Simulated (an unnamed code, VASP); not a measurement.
# K5H118Cl5O59 in two plane-wave programs

Aim: how closely do two programs agree when they are given the same cell, functional and k mesh? The cell is taken from a series of runs on this material, whose earlier steps may have relaxed, scaled, displaced or heated it; both programs get it as it stands.

Main program and level: unnamed code; plane waves, with VASP 6.6.1 beside it; PBEsol.

### Step 1. The structure

The cell holds 187 atoms: 59 O, 118 H, 5 K and 5 Cl. Its edges and angles: a = 12.251 Å, b = 12.218 Å, c = 12.842 Å, α = 92.4°, β = 93.4°, γ = 89.3°.

### Step 2. VASP: single point, PBEsol

A single point takes one fixed geometry, so differences don't come from the geometry; what else differs is listed under the comparison.

Lines of VASP's logs that name or quote its potential files are left out.

Contents of INCAR:

```
SYSTEM = K5H118Cl5O59
PREC = Accurate
ENCUT = 600
EDIFF = 1E-06
NELM = 120
ISMEAR = 0
SIGMA = 0.025
LREAL = Auto
ALGO = Normal
GGA = PS
NBANDS = 406
LORBIT = 11
LWAVE = .FALSE.
LCHARG = .FALSE.
ISIF = 2
LASPH = .TRUE.
GGA_COMPAT = .FALSE.
EFERMI = MIDGAP
```

Contents of POSCAR:

```
K5H118Cl5O59
1.0
   12.2453600000      0.0703900000     -0.3685300000
    0.0703900000     12.2149200000     -0.2632100000
   -0.3685300000     -0.2632100000     12.8342100000
O H K Cl
59 118 5 5
Direct
    0.3580000000      0.3347500000      0.3513200000
    0.0771700000      0.4891000000      0.2024400000
    0.3830600000      0.8617200000      0.1258700000
    0.2927200000      0.1809200000      0.9181700000
    0.8977400000      0.4200000000      0.1044300000
    0.1893400000      0.0515000000      0.7683500000
    0.1457500000      0.3415300000      0.8830200000
    0.4152400000      0.9375700000      0.8821100000
    0.5474900000      0.3803500000      0.6793600000
    0.0526900000      0.9096900000      0.4973200000
    0.7260000000      0.1188900000      0.0393900000
    0.3358000000      0.3519600000      0.6165800000
    0.4481100000      0.3288900000      0.9163700000
    0.8482100000      0.4229000000      0.2978400000
    0.5171400000      0.7273700000      0.0052300000
    0.9735400000      0.7979800000      0.3274600000
    0.4695500000      0.0981900000      0.5993400000
    0.2525800000      0.8043200000      0.5381200000
    0.0637200000      0.7675500000      0.9460400000
    0.5245300000      0.9532000000      0.2633400000
    0.5591400000      0.2508900000      0.3613400000
    0.2480900000      0.8888700000      0.3554000000
    0.3631100000      0.0675300000      0.0739100000
    0.3022900000      0.5988800000      0.0017300000
    0.2174400000      0.4134800000      0.0641700000
    0.5417500000      0.6583900000      0.4977300000
    0.6400700000      0.4688300000      0.2560100000
    0.9370300000      0.9400500000      0.9849600000
    0.3116400000      0.4479800000      0.8030300000
    0.9175900000      0.6100900000      0.8998300000
[... 151 atom lines left out ...]
    0.5513200000      0.9589300000      0.7321400000
    0.3169100000      0.5537500000      0.4712900000
    0.6822300000      0.2354800000      0.8336400000
    0.1673800000      0.7269500000      0.1725200000
    0.6790500000      0.4428100000      0.5003900000
    0.6992100000      0.8859500000      0.9258000000
```

Contents of KPOINTS:

```
Automatic mesh
0
Gamma
1 1 1
0 0 0
```

PAW data sets: O, H, K_sv and Cl (PBE family, release 64).

Started as:

```
> export OMP_NUM_THREADS=3
> mpirun -np 1 vasp_gam
```

Numbers of over 12 decimals in the logs are rounded to 6 here.

Output:

```text
[banner, memory and clock lines left out]
running    1 mpi-ranks, on    1 nodes
[...]
Offloading initialized ...    1 GPUs detected
[...]
|                                                                             |
|               ----> ADVICE to this user running VASP <----                  |
|                                                                             |
|     You enforced a specific xc type in the INCAR file but a different       |
|     [... a line on the potential file left out ...]
|     I HOPE YOU KNOW WHAT YOU ARE DOING!                                     |
|                                                                             |

 LDA part: xc-table for (Slater+PW92), standard interpolation
 POSCAR, INCAR and KPOINTS ok, starting setup
[...]
entering main loop
       N       E                     dE             d eps       ncg     rms          rms(c)
DAV:   1     0.520741845953E+04    0.52074E+04   -0.32494E+05   820   0.144E+03
DAV:   2    -0.419432494246E+03   -0.56269E+04   -0.53749E+04  1018   0.347E+02
DAV:   3    -0.979522362512E+03   -0.56009E+03   -0.55581E+03  1040   0.113E+02
DAV:   4    -0.994823946274E+03   -0.15302E+02   -0.15251E+02   992   0.188E+01
[...]
DAV:  18    -0.916945155564E+03    0.50237E-05   -0.17864E-05  1024   0.906E-03    0.152E-02
DAV:  19    -0.916945152498E+03    0.30660E-05   -0.12065E-05   920   0.897E-03    0.656E-03
DAV:  20    -0.916945152120E+03    0.37799E-06   -0.65079E-06   992   0.580E-03
   1 F= -.91694515E+03 E0= -.91694515E+03  d E =0.000000E+00
```

Hardware: 1 × NVIDIA H100 80GB HBM3 (shared with other runs) with 1 MPI rank × 3 threads of AMD EPYC 7R13 (Zen 3), shared host.

From OUTCAR (step 2):

```text
  FREE ENERGIE OF THE ION-ELECTRON SYSTEM (eV)
  ---------------------------------------------------
  free  energy   TOTEN  =      -916.9451521196 eV

  energy  without entropy=     -916.9451521196  energy(sigma->0) =     -916.94515212
```

The run ends at a pressure of -0.03 GPa, with forces up to 0.14 eV/Å.

### Step 3. The unnamed code: single point, PBEsol

The unnamed code runs on its default PAW (the set named soft_2) files.

The same cell, functional, mesh and smearing now go to the unnamed code, which takes its cutoff from its data sets.

Contents of input.yaml:

```yaml
crystal:
  lattice:
    - [12.24536, 0.07039, -0.36853]
    - [0.07039, 12.21492, -0.26321]
    - [-0.36853, -0.26321, 12.83421]
  atoms:
    - { symbol: O, position: [0.358, 0.33475, 0.35132] }
    - { symbol: H, position: [0.36106, 0.40687, 0.38945] }
    - { symbol: H, position: [0.42857, 0.29505, 0.36952] }
    - { symbol: O, position: [0.07717, 0.4891, 0.20244] }
    - { symbol: H, position: [0.09708, 0.56546, 0.18919] }
    - { symbol: H, position: [0.00667, 0.47034, 0.15804] }
    - { symbol: O, position: [0.38306, 0.86172, 0.12587] }
    - { symbol: H, position: [0.36114, 0.93452, 0.09696] }
    - { symbol: H, position: [0.31576, 0.82597, 0.14492] }
    - { symbol: O, position: [0.29272, 0.18092, 0.91817] }
    - { symbol: H, position: [0.3566, 0.23222, 0.91341] }
    - { symbol: H, position: [0.22692, 0.22995, 0.90856] }
    - { symbol: O, position: [0.89774, 0.42, 0.10443] }
    - { symbol: H, position: [0.87253, 0.41339, 0.17838] }
    - { symbol: H, position: [0.91699, 0.34265, 0.08071] }
    - { symbol: O, position: [0.18934, 0.0515, 0.76835] }
    - { symbol: H, position: [0.11992, 0.07064, 0.80276] }
    - { symbol: H, position: [0.2445, 0.08806, 0.8182] }
    - { symbol: O, position: [0.14575, 0.34153, 0.88302] }
    - { symbol: H, position: [0.16033, 0.37064, 0.95735] }
    - { symbol: H, position: [0.06657, 0.35039, 0.86439] }
    - { symbol: O, position: [0.41524, 0.93757, 0.88211] }
    - { symbol: H, position: [0.40682, 0.98264, 0.94607] }
    - { symbol: H, position: [0.34358, 0.8995, 0.86944] }
    - { symbol: O, position: [0.54749, 0.38035, 0.67936] }
    - { symbol: H, position: [0.59141, 0.39676, 0.61871] }
    - { symbol: H, position: [0.58588, 0.31829, 0.71323] }
    - { symbol: O, position: [0.05269, 0.90969, 0.49732] }
    - { symbol: H, position: [0.02536, 0.86599, 0.43261] }
    - { symbol: H, position: [0.11848, 0.86907, 0.52468] }
[... 151 atom lines left out ...]
    - { symbol: K, position: [0.55132, 0.95893, 0.73214] }
    - { symbol: Cl, position: [0.31691, 0.55375, 0.47129] }
    - { symbol: Cl, position: [0.68223, 0.23548, 0.83364] }
    - { symbol: Cl, position: [0.16738, 0.72695, 0.17252] }
    - { symbol: Cl, position: [0.67905, 0.44281, 0.50039] }
    - { symbol: Cl, position: [0.69921, 0.88595, 0.9258] }
kpoints:
  mp_grid: { grid: [1, 1, 1] }
hamiltonian:
  xc: pbesol
scf:
  occupations: { method: gaussian, width: 0.025 }
output:
  forces: true
  stress: true
  populations: true
  dos:
    method: { smearing: { sigma: 0.08 } }
    de: 0.1
    projected: { site_lists: { Cl: [Cl], H: [H], K: [K], O: [O] } }
  eigenvalues: true
  write_density: true
  write_potential: true
  volumetric_format: npy
```

Started as:

```
> dft run input.yaml --threads 4 --pin off --max-ram 8192MiB --backend cpu --events-out ev --progress --plain --runs-dir out
```

Output:

```text
Engine: dft, x86_64-unknown-linux-gnu
Pseudopotentials: kind: paw
Pseudopotential: O, paw, valence charge 6, recommended cutoff 420 eV (normal), O.paw
Pseudopotential: H, paw, valence charge 1, recommended cutoff 420 eV (normal), H.paw
Pseudopotential: K, paw, valence charge 9, recommended cutoff 420 eV (normal), K.paw
Pseudopotential: Cl, paw, valence charge 7, recommended cutoff 420 eV (normal), Cl.paw
Functional definition: PBEsol
  exchange = pbesol_x
  correlation = pbesol_c
Crystal: 187 atoms, lattice volume = 1917.134 Å³
Basis set: ecut = 420 eV, 37489 PW (Γ), exchange–correlation on 180×180×180 points (8 copies of the dense FFT grid, shifted against one another)
Bands: 463, of which v1, the nominal top of the filled ones, is band 276 counted from 1 (275 counted from 0)
Symmetry: 1 space group operations
Space group: P1 (ITA 1), of the structure as read, at distance tolerance 1.2e-4 Å
k-points: 1
Non-local potential: O, projectors of the file, l = 0: 2, l = 1: 2, l = 2: 1
Non-local potential: H, projectors of the file, l = 0: 2, l = 1: 1
Non-local potential: K, projectors of the file, l = 0: 3, l = 1: 2, l = 2: 2
Non-local potential: Cl, projectors of the file, l = 0: 2, l = 1: 2, l = 2: 2
PAW form: soft (Blöchl's): semilocal exchange-correlation on the pseudo side does not see the compensation charge
PAW frozen core: O, regenerated for the run's functional, and the local potential with it (the file was generated under x = pbe(κ = 0.804, μ = 0.219515), c = pbe(β = 0.066725))
PAW frozen core: K, regenerated for the run's functional, and the local potential with it (the file was generated under x = pbe(κ = 0.804, μ = 0.219515), c = pbe(β = 0.066725))
PAW frozen core: Cl, regenerated for the run's functional, and the local potential with it (the file was generated under x = pbe(κ = 0.804, μ = 0.219515), c = pbe(β = 0.066725))
PAW one-centre angular grid: O, 110 points (default); XC on 64 Gauss nodes
PAW one-centre angular grid: H, 110 points (default); XC on 64 Gauss nodes
PAW one-centre angular grid: K, 110 points (default); XC on 64 Gauss nodes
PAW one-centre angular grid: Cl, 110 points (default); XC on 64 Gauss nodes
Initial density: superposition of atomic densities (neutral atoms: chi_scale 0, normalization atom), corrected by the library's trained network
Initial wavefunctions: pseudopotential atomic-orbital guess
Functional: x = pbesol(κ = 0.804, μ = 0.123457), c = pbesol(β = 0.046)
SCF iter   1: F=—  HF=-47876.245810 eV  |F-HF|=—  |Δ(HF+E_count)|=         —  Δρ=6.08e-3  dr2=6.17e-1  ethr=1.77e-3  ⟨swp⟩=6.0  Hψ=2163  notcnv=0  defer=104
preconditioner: auto → Resta (q_TF=auto, 2.217 Å⁻¹)  ε∞=2.3  [insulator: Δε(μ)=4.749 eV  Ē_g=17.551 eV  σ=0.025 eV  W_gap=1.00  n_scr=358 (ndim 8)  ℏωp=19.7 eV  f_vac=0.246  D(μ)=0.00/eV (n_scr^D=0)  ε∞_Penn≈2.3]
SCF iter   2: F=—  HF=-47876.027171 eV  |F-HF|=—  |Δ(HF+E_count)|=   2.19e-1  Δρ=2.22e-3  dr2=8.21e-2  ethr=1.12e-4  ⟨swp⟩=2.0  Hψ=728  notcnv=0  defer=180
SCF iter   3: F=—  HF=-47876.007402 eV  |F-HF|=—  |Δ(HF+E_count)|=   1.98e-2  Δρ=9.85e-4  dr2=2.25e-2  ethr=1.49e-5  ⟨swp⟩=2.0  Hψ=482  notcnv=0  defer=180
SCF iter   4: F=—  HF=-47876.005442 eV  |F-HF|=—  |Δ(HF+E_count)|=   1.96e-3  Δρ=2.93e-4  dr2=1.73e-3  ethr=4.08e-6  ⟨swp⟩=2.0  Hψ=482  notcnv=0  defer=180
SCF iter   5: F=—  HF=-47876.005570 eV  |F-HF|=—  |Δ(HF+E_count)|=   1.28e-4  Δρ=1.51e-4  dr2=3.50e-4  ethr=3.14e-7  ⟨swp⟩=2.0  Hψ=551  notcnv=0  defer=180
SCF iter   6: F=—  HF=-47876.005618 eV  |F-HF|=—  |Δ(HF+E_count)|=   4.83e-5  Δρ=5.27e-5  dr2=5.30e-5  ethr=6.35e-8  ⟨swp⟩=3.0  Hψ=552  notcnv=0  defer=180
SCF iter   7: F=—  HF=-47876.008193 eV  |F-HF|=—  |Δ(HF+E_count)|=   2.58e-3  Δρ=1.25e-5  dr2=2.93e-6  ethr=9.60e-9  ⟨swp⟩=2.0  Hψ=674  notcnv=0  defer=180
SCF iter   8: F=—  HF=-47876.008198 eV  |F-HF|=—  |Δ(HF+E_count)|=   4.50e-6  Δρ=9.69e-6  dr2=1.34e-6  ethr=5.31e-10  ⟨swp⟩=2.0  Hψ=554  notcnv=0  defer=180
SCF iter   9: F=-47876.008198 eV  HF=-47876.008198 eV  |F-HF|=6.83e-8  |Δ(HF+E_count)|=   8.88e-8  Δρ=1.65e-6  dr2=5.80e-8  ethr=1.81e-11  ⟨swp⟩=19.0  Hψ=4383  notcnv=0
SCF 1 converged in 9 iterations: F = -47876.008198 eV  dr2 = 5.80e-8
  greatest PAW one-centre occupation: 0.987 electrons in one spin orbital (limit 2), on the K atom at site 181 (counted from 0), in its partial waves of l = 0
[...]
--- Löwdin populations: 187 sites ---
  site symbol       q [e]
     0      O      6.6572
     1      H      0.6386
     2      H      0.6167
     3      O      6.6673
     4      H      0.6285
     5      H      0.6270
     6      O      6.6491
     7      H      0.6209
     8      H      0.6267
     9      O      6.6697
    10      H      0.6291
    11      H      0.6191
    12      O      6.6816
    13      H      0.6330
    14      H      0.6277
    15      O      6.6789
    16      H      0.6232
    17      H      0.6203
    18      O      6.6869
    19      H      0.6282
    20      H      0.6124
    21      O      6.7555
    22      H      0.6260
    23      H      0.6328
[...]
179      K      8.1645
   180      K      8.1635
   181      K      8.1723
   182     Cl      7.4851
   183     Cl      7.5237
   184     Cl      7.4874
   185     Cl      7.5293
   186     Cl      7.5203
  spilling = 0.009298 (of n_electrons = 552.000000)
```

Wall time 18 s (4 threads of Intel Xeon 6975P-C (Granite Rapids), shared host); peak memory 2.8 GiB.

In the SCF lines HF is the Harris–Foulkes energy and dr2 the Hartree energy of the density residual, in eV; the loop may stop once dr2 is under the threshold and the program's other checks hold. Hψ counts applications of the Hamiltonian.

### Step 4. Side by side

Known differences besides the potentials themselves: the cutoff is 420 eV in the unnamed code and 600 eV in VASP (PREC = Accurate, projectors in real space); the unnamed code makes its cores anew for this functional, VASP keeps those of its PBE data sets. Total energies have different zeros and are not compared.

The two programs side by side:

| quantity | unnamed code | VASP | difference |
| --- | --- | --- | --- |
| pressure (GPa) | -0.01 | -0.03 | +0.02 |
| gap on the k mesh (eV) | 4.686 | 4.657 | +0.029 |

Forces on 8 of the 187 atoms, those with the largest forces and the largest differences (eV/Å; atoms numbered as in POSCAR):

| atom | unnamed code x, y, z | VASP x, y, z |
| --- | --- | --- |
| H100 | -0.003, -0.003, 0.005 | 0.014, -0.122, 0.045 |
| H112 | 0.001, 0.004, -0.002 | -0.060, -0.020, 0.109 |
| H113 | 0.002, -0.001, 0.001 | 0.061, 0.103, -0.052 |
| H122 | -0.007, 0.004, -0.002 | -0.061, 0.079, -0.087 |
| H145 | 0.007, 0.002, -0.001 | 0.117, 0.018, -0.065 |
| H149 | -0.003, -0.002, -0.001 | -0.065, -0.110, 0.024 |
| H151 | 0.009, 0.009, 0.003 | 0.102, 0.092, 0.030 |
| H176 | 0.003, 0.002, -0.002 | -0.064, -0.055, -0.100 |

The forces differ by 59 meV/Å r.m.s., where the r.m.s. force is 0.005 eV/Å in the unnamed code and 0.059 eV/Å in VASP: the atoms lie near their places of rest in the unnamed code, so a percentage would say little (all taken over all components). A gap on the mesh is an upper bound, since the band edges may lie between its points.

### Step 5. What came out

```
r.m.s. force difference (single point, PBEsol) : 59 meV/Å
```

**Reading.** The r.m.s. force difference is 59 meV/Å (single point, PBEsol), beyond the 12 meV/Å picked in this series as the mark of a large difference. What causes the difference of the single point, PBEsol pair stays open here. How closely two codes agree says nothing of how well the functional describes the real material.

[Lines on the potential files, build, host, timing and source positions are cut from VASP's logs without a mark.]

[Logs are printed without paths, hosts, clocks, repeated set-up lines and the standing remarks that a program may print on its own settings, such as how far it seeks lower states.]

[Hosts, paths, dates, database ids (printed as entryN), source tags and the programs' standing remarks are cut or masked in the printed files.]

[VASP runs that did not converge can be left out without a line of their own.]
